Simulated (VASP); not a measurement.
# MgZn7O8 (Fm-3m) in VASP: single point with LDA

Aim: the single point of MgZn7O8 with LDA.

Everything below comes from runs of VASP 6.6.1. Logs are shortened: lines on timing, memory, paths and dates and some standing lists are left out, and cuts for length are marked.

## Step 1: The cell of the first run

It takes space group Fm-3m (No. 225, cubic). The conventional cell has a = 8.543 Å, b = 8.543 Å, c = 8.543 Å, α = 90.00°, β = 90.00°, γ = 90.00°. Zn (site symmetry m-3m) has 6 O at 2.15 Å within 2.8 Å. Within 2.8 Å of Zn (site symmetry mmm) lie 6 O at 2.14 Å. Mg (site symmetry m-3m) has 6 O at 2.12 Å within 2.8 Å. O (site symmetry -43m) has 6 Zn at 2.14 Å within 2.8 Å. Within 2.8 Å of O (site symmetry 4mm) lie 1 Mg at 2.12 Å and 5 Zn at 2.14 to 2.15 Å.

## Step 2: Single point, LDA

INCAR reads:

```
PREC = Accurate
ENCUT = 520
EDIFF = 1E-6
ISMEAR = -1
SIGMA = 0.02
LREAL = Auto
LASPH = True
NELM = 80
ALGO = Normal
ISIF = 2
LWAVE = False
LCHARG = False
NBANDS = 81
```

KPOINTS reads:

```
regular mesh
0
Gamma
  6 6 6
```

POSCAR reads:

```
MgZn7O8
1.0
    0.0000000000      4.2715000000      4.2715000000
    4.2715000000      0.0000000000      4.2715000000
    4.2715000000      4.2715000000      0.0000000000
Zn Mg O
7 1 8
Direct
    0.0000000000      0.0000000000      0.0000000000
    0.0000000000      0.0000000000      0.5000000000
    0.0000000000      0.5000000000      0.0000000000
    0.0000000000      0.5000000000      0.5000000000
    0.5000000000      0.0000000000      0.0000000000
    0.5000000000      0.0000000000      0.5000000000
    0.5000000000      0.5000000000      0.0000000000
    0.5000000000      0.5000000000      0.5000000000
    0.2500000000      0.2500000000      0.2500000000
    0.2512611658      0.2512611658      0.7487388342
    0.2512611658      0.7487388342      0.2512611658
    0.2512611658      0.7487388342      0.7487388342
    0.7487388342      0.2512611658      0.2512611658
    0.7487388342      0.2512611658      0.7487388342
    0.7487388342      0.7487388342      0.2512611658
    0.7500000000      0.7500000000      0.7500000000
```

Potentials or basis: VASP PAW LDA potentials, release 64 (Zn, Mg, O).

Launch:

```console
$ cat potpaw_LDA.64/Zn/POTCAR potpaw_LDA.64/Mg/POTCAR potpaw_LDA.64/O/POTCAR > POTCAR
$ mpirun -np 1 vasp_std > vasp.out
```

OUTCAR:

```text
PREC = Accurate
   ENCUT = 520
   EDIFF = 1E-6
   ISMEAR = -1
   LREAL = Auto
   LASPH = True
   NELM = 80
   ISIF = 2

 ion  position               nearest neighbor table
   1  0.000  0.000  0.000-  10 2.15  11 2.15  12 2.15  13 2.15  14 2.15  15 2.15   2 3.02   3 3.02
                             5 3.02   2 3.02   4 3.02   6 3.02   3 3.02   4 3.02   7 3.02   5 3.02
   2  0.000  0.000  0.500-   9 2.14  16 2.14  12 2.14  13 2.14  14 2.14  11 2.14   1 3.02   4 3.02
                             6 3.02   1 3.02   3 3.02   5 3.02   3 3.02   4 3.02   8 3.02   5 3.02
   3  0.000  0.500  0.000-   9 2.14  16 2.14  12 2.14  13 2.14  15 2.14  10 2.14   1 3.02   4 3.02
                             7 3.02   2 3.02   4 3.02   8 3.02   1 3.02   2 3.02   5 3.02   5 3.02
   4  0.000  0.500  0.500-   9 2.14  16 2.14  11 2.14  14 2.14  15 2.14  10 2.14   2 3.02   3 3.02
                             8 3.02   1 3.02   3 3.02   7 3.02   1 3.02   2 3.02   6 3.02   6 3.02
   5  0.500  0.000  0.000-   9 2.14  16 2.14  11 2.14  14 2.14  15 2.14  10 2.14   1 3.02   6 3.02
                             7 3.02   2 3.02   6 3.02   8 3.02   3 3.02   7 3.02   8 3.02   1 3.02
   6  0.500  0.000  0.500-   9 2.14  16 2.14  12 2.14  13 2.14  15 2.14  10 2.14   2 3.02   5 3.02
                             8 3.02   1 3.02   5 3.02   7 3.02   4 3.02   7 3.02   8 3.02   1 3.02
   7  0.500  0.500  0.000-   9 2.14  16 2.14  12 2.14  13 2.14  14 2.14  11 2.14   3 3.02   5 3.02
                             8 3.02   4 3.02   6 3.02   8 3.02   1 3.02   5 3.02   6 3.02   1 3.02
   8  0.500  0.500  0.500-  10 2.12  11 2.12  12 2.12  13 2.12  14 2.12  15 2.12   4 3.02   6 3.02
                             7 3.02   3 3.02   5 3.02   7 3.02   2 3.02   5 3.02   6 3.02   2 3.02
   9  0.250  0.250  0.250-   2 2.14   3 2.14   4 2.14   5 2.14   6 2.14   7 2.14
  10  0.251  0.251  0.749-   8 2.12   4 2.14   5 2.14   6 2.14   3 2.14   1 2.15
  11  0.251  0.749  0.251-   8 2.12   4 2.14   5 2.14   7 2.14   2 2.14   1 2.15
  12  0.251  0.749  0.749-   8 2.12   3 2.14   6 2.14   7 2.14   2 2.14   1 2.15
  13  0.749  0.251  0.251-   8 2.12   3 2.14   6 2.14   7 2.14   2 2.14   1 2.15
  14  0.749  0.251  0.749-   8 2.12   4 2.14   5 2.14   7 2.14   2 2.14   1 2.15
  15  0.749  0.749  0.251-   8 2.12   4 2.14   5 2.14   6 2.14   3 2.14   1 2.15
  16  0.750  0.750  0.750-   2 2.14   3 2.14   4 2.14   5 2.14   6 2.14   7 2.14

  LATTYP: Found a face centered cubic cell.
 ALAT       =     8.5430000000

  Lattice vectors:

 A1 = (   0.0000000000,   4.2715000000,   4.2715000000)
 A2 = (   4.2715000000,   0.0000000000,   4.2715000000)
 A3 = (   4.2715000000,   4.2715000000,   0.0000000000)

Analysis of symmetry for initial positions (statically):
=====================================================================
 Subroutine PRICEL returns:
 Original cell was already a primitive cell.

 Routine SETGRP: Setting up the symmetry group for a
 face centered cubic supercell.

 Subroutine GETGRP returns: Found 48 space group operations
 (whereof 48 operations were pure point group operations)
 out of a pool of 48 trial point group operations.

The static configuration has the point symmetry O_h .

Analysis of symmetry for dynamics (positions and initial velocities):
=====================================================================
 Subroutine PRICEL returns:
 Original cell was already a primitive cell.

 Routine SETGRP: Setting up the symmetry group for a
 face centered cubic supercell.

 Subroutine GETGRP returns: Found 48 space group operations
 (whereof 48 operations were pure point group operations)
 out of a pool of 48 trial point group operations.

The dynamic configuration has the point symmetry O_h .

 Subroutine INISYM returns: Found 48 space group operations
 (whereof 48 operations are pure point group operations),
 and found     1 'primitive' translations

----------------------------------------------------------------------------------------

                                     Primitive cell

  volume of cell :     155.8731

  direct lattice vectors                    reciprocal lattice vectors
     0.000000000  4.271500000  4.271500000    -0.117054899  0.117054899  0.117054899
     4.271500000  0.000000000  4.271500000     0.117054899 -0.117054899  0.117054899
     4.271500000  4.271500000  0.000000000     0.117054899  0.117054899 -0.117054899

  length of vectors
     6.040813232  6.040813232  6.040813232     0.202745032  0.202745032  0.202745032

  position of ions in fractional coordinates (direct lattice)
     0.000000000  0.000000000  0.000000000
     0.000000000  0.000000000  0.500000000
     0.000000000  0.500000000  0.000000000
     0.000000000  0.500000000  0.500000000
     0.500000000  0.000000000  0.000000000
     0.500000000  0.000000000  0.500000000
[... 8 lines left out ...]
     0.748738834  0.748738834  0.251261166
     0.750000000  0.750000000  0.750000000

  ion indices of the primitive-cell ions
   primitive index   ion index
                 1           1
                 2           2
                 3           3
                 4           4
                 5           5
                 6           6
[... 8 lines left out ...]
                15          15
                16          16

----------------------------------------------------------------------------------------

 KPOINTS: regular mesh

Automatic generation of k-mesh.
 Grid dimensions read from file:
 generate k-points for:    6    6    6

 Generating k-lattice:

  Cartesian coordinates                     Fractional coordinates (reciprocal lattice)
    -0.019509150  0.019509150  0.019509150     0.166666667  0.000000000  0.000000000
     0.019509150 -0.019509150  0.019509150     0.000000000  0.166666667  0.000000000
     0.019509150  0.019509150 -0.019509150     0.000000000  0.000000000  0.166666667

  Length of vectors
     0.033790839  0.033790839  0.033790839

  Shift w.r.t. Gamma in fractional coordinates (k-lattice)
     0.000000000  0.000000000  0.000000000

 Subroutine IBZKPT returns following result:
 ===========================================

 Found     16 irreducible k-points:

 Following reciprocal coordinates:
            Coordinates               Weight
  0.000000  0.000000  0.000000      1.000000
  0.166667  0.000000  0.000000      8.000000
  0.333333  0.000000  0.000000      8.000000
  0.500000  0.000000  0.000000      4.000000
  0.166667  0.166667  0.000000      6.000000
  0.333333  0.166667  0.000000     24.000000
[... 8 lines left out ...]
 -0.333333  0.333333  0.166667     24.000000
 -0.333333  0.500000  0.166667     12.000000
   k-points           NKPTS =     16   k-points in BZ     NKDIM =     16   number of bands    NBANDS=     81
   number of dos      NEDOS =    301   number of ions     NIONS =     16
   total plane-waves  NPLWV = 110592
   dimension x,y,z NGX =    48 NGY =   48 NGZ =   48
   dimension x,y,z NGXF=    96 NGYF=   96 NGZF=   96
   ions per type =               7   1   8
   NGX,Y,Z   is equivalent  to a cutoff of  13.21, 13.21, 13.21 a.u.
   NGXF,Y,Z  is equivalent  to a cutoff of  26.42, 26.42, 26.42 a.u.
 SYSTEM =  unknown system
   PREC   = accura    normal or accurate (medium, high low for compatibility)
   ISTART =      0    job   : 0-new  1-cont  2-samecut
   ICHARG =      2    charge: 1-file 2-atom 10-const
   ISPIN  =      1    spin polarized calculation?
   LNONCOLLINEAR =      F non collinear calculations
   LSORBIT =      F    spin-orbit coupling
   LASPH  =      T    aspherical Exc in radial PAW
   ENCUT  =  520.0 eV  38.22 Ry    6.18 a.u.  11.23 11.23 11.23*2*pi/ulx,y,z
   NELM   =     80;   NELMIN=  2; NELMDL= -5     # of ELM steps
   EDIFF  = 0.1E-05   stopping-criterion for ELM
   LREAL  =      T    real-space projection
   EDIFFG = 0.1E-04   stopping-criterion for IOM
   NSW    =      0    number of steps for IOM
   IBRION =     -1    ionic relax: 0-MD 1-quasi-New 2-CG
   NFREE  =      0    steps in history (QN), initial steepest desc. (CG)
   ISIF   =      2    stress and relaxation
   ISYM   =      2    0-nonsym 1-usesym 2-fastsym
   POTIM  = 0.5000    time-step for ionic-motion
   TEBEG  =    0.0;   TEEND  =   0.0 temperature during run
   PSTRESS=    0.0 pullay stress
   NELECT =     134.0000    total number of electrons
   NUPDOWN=      -1.0000    fix difference up-down
   EMIN   =  10.00;   EMAX   =-10.00  energy-range for DOS
   EFERMI =   0.00;   METHOD = LEGACY
   ISMEAR =    -1;   SIGMA  =   0.02  broadening in eV -4-tet -1-fermi 0-gaus
   EFERMI_NEDOS =   21; number of points for ismear=-14 and -15
   IALGO  =     38    algorithm
   IMIX   =      4    mixing-type and parameters
     AMIX     =   0.40;   BMIX     =  1.00
     AMIX_MAG =   1.60;   BMIX_MAG =  1.00
  volume/ion in A,a.u.               =       9.74        65.74
  Fermi-wavevector in a.u.,A,eV,Ry     =   1.556632  2.941608 32.968330  2.423104
  Thomas-Fermi vector in A             =   2.660400
   LORBIT       =      0    0 simple, 1 ext, 2 COOP (PROOUT), +10 PAW based schemes
   GGA     = CA    functional components
   LHFCALC =     F    Hartree Fock is set to
   AEXX    =    0.0000 exact exchange contribution
   IVDW    =     0    specifies the selected vdW correction
   LEPSILON=     F    determine dielectric tensor
   LRPA    =     F    only Hartree local field effects (RPA)
 non-spin polarized calculation
  energy-cutoff  :      520.00
  volume of cell :      155.87
 maximum number of plane-waves:      4279
 NGX is ok and might be reduce to    48
   NGX = 23   NGY = 23   NGZ = 23

 number of electron     134.0000030 magnetization

 Free energy of the ion-electron system (eV)
  ---------------------------------------------------
  ext. energy  EPLUGINS =         0.00000000
  ---------------------------------------------------
  free energy    TOTEN  =       -86.03452983 eV

  energy without entropy =      -86.03452983  energy(sigma->0) =      -86.03452983

 E-fermi :   3.1009     XC(G=0): -12.6468

 val. band max:        2.6758553540   @ k =   0.0000   0.0000   0.0000
 cond. band min:       3.7394602873   @ k =   0.0000   0.0000   0.0000
 fundamental gap:      1.0636049334
 Fermi energy:         3.1009334124

 k-point     1 :       0.0000    0.0000    0.0000
  band No.  band energies     occupation
      1     -15.6679      2.00000
      2     -14.2911      2.00000
      3     -14.2073      2.00000
      4     -14.2073      2.00000
      5     -14.2073      2.00000
      6     -14.1410      2.00000
[... 71 lines left out ...]
     78      11.6472      0.00000
     79      13.2897      0.00000

 k-point     2 :       0.1667    0.0000    0.0000
  band No.  band energies     occupation
      1     -15.5876      2.00000
      2     -14.3608      2.00000
      3     -14.2487      2.00000
      4     -14.2010      2.00000
      5     -14.2010      2.00000
      6     -14.1512      2.00000
[... 71 lines left out ...]
     78      11.7574      0.00000
     79      13.0460      0.00000
[... 1064 lines left out ...]
     78      11.7590      0.00000
     79      11.8328      0.00000

 k-point    16 :      -0.3333    0.5000    0.1667
  band No.  band energies     occupation
      1     -14.8317      2.00000
      2     -14.7535      2.00000
      3     -14.6309      2.00000
      4     -14.5605      2.00000
      5     -14.1721      2.00000
      6     -14.1197      2.00000
[... 71 lines left out ...]
     78      12.0040      0.00000
     79      12.1941      0.00000
 [bands above 79 left out]

------------------------ aborting loop because EDIFF is reached ----------------------------------------

  FORCE on cell =-STRESS in cart. coord.  units (eV):
  Direction    XX          YY          ZZ          XY          YZ          ZX
  --------------------------------------------------------------------------------------
  -------------------------------------------------------------------------------------
  Total       -7.3261018     -7.3261018     -7.3261018      0.0000000      0.0000000      0.0000000
  in kB      -75.3030040    -75.3030040    -75.3030040      0.0000000      0.0000000      0.0000000
  external PRESSURE =     -75.3030040 kB  Pullay stress =       0.0000000 kB

 VOLUME and BASIS-vectors are now :
 -----------------------------------------------------------------------------
  energy-cutoff  :      520.00
  volume of cell :      155.87
      direct lattice vectors                 reciprocal lattice vectors
     0.000000000  4.271500000  4.271500000    -0.117054899  0.117054899  0.117054899
     4.271500000  0.000000000  4.271500000     0.117054899 -0.117054899  0.117054899
     4.271500000  4.271500000  0.000000000     0.117054899  0.117054899 -0.117054899

 POSITION                                       TOTAL-FORCE (eV/Angst)
 -----------------------------------------------------------------------------------
      0.00000      0.00000      0.00000        -0.000000     -0.000000     -0.000000
      2.13575      2.13575      0.00000        -0.000000     -0.000000     -0.000000
      2.13575      0.00000      2.13575         0.000000     -0.000000     -0.000000
      4.27150      2.13575      2.13575         0.000000     -0.000000     -0.000000
      0.00000      2.13575      2.13575        -0.000000     -0.000000     -0.000000
      2.13575      4.27150      2.13575         0.000000     -0.000000     -0.000000
[... 8 lines left out ...]
      4.27150      4.27150      6.39648         0.000000     -0.000000     -0.053574
      6.40725      6.40725      6.40725         0.000000     -0.000000     -0.000000
 -----------------------------------------------------------------------------------
    total drift:                                0.000000      0.000000      0.000000

  FREE ENERGIE OF THE ION-ELECTRON SYSTEM (eV)
  ---------------------------------------------------
  free  energy   TOTEN  =       -86.0345298345 eV

  energy  without entropy=      -86.0345298344  energy(sigma->0) =      -86.03452983
```

Wall time 6.9 min (1 thread of Intel Xeon Platinum 8488C (Sapphire Rapids), shared host); peak memory 0.32 GiB.

Results:

| Quantity | Value |
| --- | --- |
| Free energy | -86.0345 eV |
| Pressure | -7.5 GPa |
| Largest force | 0.054 eV/Å |
| Band gap on the k mesh | 1.06 eV |

Forces on the atoms (eV/Å):
```
Zn   0.000  0.000  0.000
Zn   0.000  0.000  0.000
Zn   0.000  0.000  0.000
Zn   0.000  0.000  0.000
Zn   0.000  0.000  0.000
Zn   0.000  0.000  0.000
Zn   0.000  0.000  0.000
Mg   0.000  0.000  0.000
O    0.000  0.000  0.000
O    0.000  0.000  0.054
O    0.000  0.054  0.000
O   -0.054  0.000  0.000
O    0.054  0.000  0.000
O    0.000 -0.054  0.000
O    0.000  0.000 -0.054
O    0.000  0.000  0.000
```
